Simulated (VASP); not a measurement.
All values below come from PBE GGA with D3 dispersion (Becke-Johnson damping), VASP's PBE PAW potentials (set 64) (plane waves; VASP 6.6.1).

VASP input:

File POSCAR:
```
Li2S
1.0
  0.0000000000   2.7573328040   2.7573328040
  2.7573328040   0.0000000000   2.7573328040
  2.7573328040   2.7573328040   0.0000000000
Li S
2 1
direct
  0.2500000000   0.2500000000   0.2500000000
  0.7500000000   0.7500000000   0.7500000000
  0.0000000000   0.0000000000   0.0000000000
```

KPOINTS:
```
Automatic mesh
0
Gamma
7 7 7
0 0 0
```

### INCAR
```
ALGO  =  Normal
EDIFF  =  1E-7
ENCUT  =  520
GGA  =  PE
ISIF  =  2
ISMEAR  =  0
IVDW  =  12
LASPH  =  .True.
LCHARG  =  .False.
LREAL  =  .False.
LWAVE  =  .False.
NELM  =  100
PREC  =  Accurate
SIGMA  =  0.05
SYSTEM  =  Li2S
```

POTCAR, in this order: Li_sv S (PBE.64 set). Program: vasp_std.

The resulting files:

OUTCAR:
```
 ion  position               nearest neighbor table
   1  0.250  0.250  0.250-   3 2.39   3 2.39   3 2.39   3 2.39
   2  0.750  0.750  0.750-   3 2.39   3 2.39   3 2.39   3 2.39
   3  0.000  0.000  0.000-   2 2.39   2 2.39   2 2.39   1 2.39   1 2.39   1 2.39   2 2.39   1 2.39
  LATTYP: Found a face centered cubic cell.
 ALAT       =     5.5146656080
 Subroutine PRICEL returns:
 Original cell was already a primitive cell.
 Subroutine GETGRP returns: Found 48 space group operations
The static configuration has the point symmetry O_h .
The dynamic configuration has the point symmetry O_h .
 Subroutine INISYM returns: Found 48 space group operations
 Subroutine IBZKPT returns following result:
 Found     20 irreducible k-points:

 Following reciprocal coordinates:
            Coordinates               Weight
  0.000000  0.000000  0.000000      1.000000
  0.142857  0.000000  0.000000      8.000000
  0.285714  0.000000  0.000000      8.000000
  0.428571  0.000000  0.000000      8.000000
  0.142857  0.142857  0.000000      6.000000
  0.285714  0.142857  0.000000     24.000000
  0.428571  0.142857  0.000000     24.000000
 -0.428571  0.142857  0.000000     24.000000
 -0.285714  0.142857  0.000000     24.000000
 -0.142857  0.142857  0.000000     12.000000
  0.285714  0.285714  0.000000      6.000000
  0.428571  0.285714  0.000000     24.000000
 -0.428571  0.285714  0.000000     24.000000
 -0.285714  0.285714  0.000000     12.000000
  0.428571  0.428571  0.000000      6.000000
 -0.428571  0.428571  0.000000     12.000000
  0.428571  0.285714  0.142857     24.000000
 -0.428571  0.285714  0.142857     48.000000
 -0.428571  0.428571  0.142857     24.000000
 -0.285714  0.428571  0.142857     24.000000
   k-points           NKPTS =     20   k-points in BZ     NKDIM =     20   number of bands    NBANDS=     10
   number of dos      NEDOS =    301   number of ions     NIONS =      3
   total plane-waves  NPLWV =  27000
...
```

OSZICAR:
```
       N       E                     dE             d eps       ncg     rms          rms(c)
DAV:   1     0.379385213754E+02    0.37939E+02   -0.56383E+03   400   0.118E+03
DAV:   2    -0.594993192470E+01   -0.43888E+02   -0.41705E+02   490   0.196E+02
DAV:   3    -0.120471031434E+02   -0.60972E+01   -0.60733E+01   690   0.566E+01
DAV:   4    -0.122225332742E+02   -0.17543E+00   -0.17535E+00   600   0.122E+01
DAV:   5    -0.122251162800E+02   -0.25830E-02   -0.25827E-02   624   0.129E+00    0.411E+00
DAV:   6    -0.119368117635E+02    0.28830E+00   -0.61402E-01   426   0.360E+00    0.318E+00
DAV:   7    -0.119198369839E+02    0.16975E-01   -0.20233E-01   584   0.225E+00    0.190E+00
DAV:   8    -0.119295526673E+02   -0.97157E-02   -0.31152E-02   514   0.124E+00    0.583E-01
DAV:   9    -0.119288904529E+02    0.66221E-03   -0.22369E-03   540   0.266E-01    0.184E-01
DAV:  10    -0.119293679710E+02   -0.47752E-03   -0.97307E-04   434   0.204E-01    0.101E-01
DAV:  11    -0.119293620088E+02    0.59622E-05   -0.49768E-05   592   0.532E-02    0.237E-02
DAV:  12    -0.119293667994E+02   -0.47906E-05   -0.80052E-06   452   0.210E-02    0.735E-03
DAV:  13    -0.119293664730E+02    0.32641E-06   -0.29633E-07   628   0.578E-03    0.456E-03
DAV:  14    -0.119293663224E+02    0.15065E-06   -0.60293E-08   324   0.266E-03    0.632E-04
DAV:  15    -0.119293663866E+02   -0.64267E-07   -0.36853E-08   238   0.171E-03
   1 F= -.12804686E+02 E0= -.12804686E+02  d E =-.150751E-12
```

### OUTCAR
```
------------------------ aborting loop because EDIFF is reached ----------------------------------------
 Edisp (eV)   -0.87532
  FORCE on cell =-STRESS in cart. coord.  units (eV):
  Direction    XX          YY          ZZ          XY          YZ          ZX
  --------------------------------------------------------------------------------------
  Total       0.35911     0.35911     0.35911     0.00000    -0.00000     0.00000
  in kB      13.72280    13.72280    13.72280     0.00000    -0.00000     0.00000
  external pressure =       13.72 kB  Pullay stress =        0.00 kB
  volume of cell :       41.93
      direct lattice vectors                 reciprocal lattice vectors
     0.000000000  2.757332804  2.757332804    -0.181334658  0.181334658  0.181334658
     2.757332804  0.000000000  2.757332804     0.181334658 -0.181334658  0.181334658
     2.757332804  2.757332804  0.000000000     0.181334658  0.181334658 -0.181334658
 POSITION                                       TOTAL-FORCE (eV/Angst)
 -----------------------------------------------------------------------------------
      1.37867      1.37867      1.37867        -0.000000     -0.000000     -0.000000
      4.13600      4.13600      4.13600         0.000000      0.000000      0.000000
      0.00000      0.00000      0.00000         0.000000     -0.000000     -0.000000
 -----------------------------------------------------------------------------------
    total drift:                                0.000000     -0.000000      0.000000
  FREE ENERGIE OF THE ION-ELECTRON SYSTEM (eV)
  ---------------------------------------------------
  free  energy   TOTEN  =       -12.8046864630 eV

  energy  without entropy=      -12.8046864630  energy(sigma->0) =      -12.80468646
```
(Selected blocks of OUTCAR.)

The compound is Li2S in the antifluorite structure. This cell is one point of a volume scan, at 0.97 of the reference volume.
